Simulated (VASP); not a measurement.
```
PdSc
1.0
    3.26867     0.00000     0.00000
    0.00000     3.26867     0.00000
    0.00000     0.00000     3.26867
Pd Sc
1 1
Cartesian
  0.00000   0.00000   0.00000
  1.63434   1.63434   1.63434
```

Calculation: PBE GGA with D3 dispersion (Becke-Johnson damping), VASP's PBE PAW potentials (set 64) (plane waves; VASP). Settings: 400 eV cut-off, 13×13×13 Γ-centred mesh, tetrahedra with Blöchl corrections, potentials Pd Sc_sv.

**Question.** What does the run give for the energy per atom (σ→0)?

**Answer.** 
```json
{
 "energy per atom (σ→0)": "-7.163 eV/atom"
}
```

The structure comes from a measured ScPd entry (Pm-3m) of the Crystallography Open Database, whose conditions weren't checked. It was relaxed first. The electron count is odd and the run is not spin-polarised, which forces a metal.
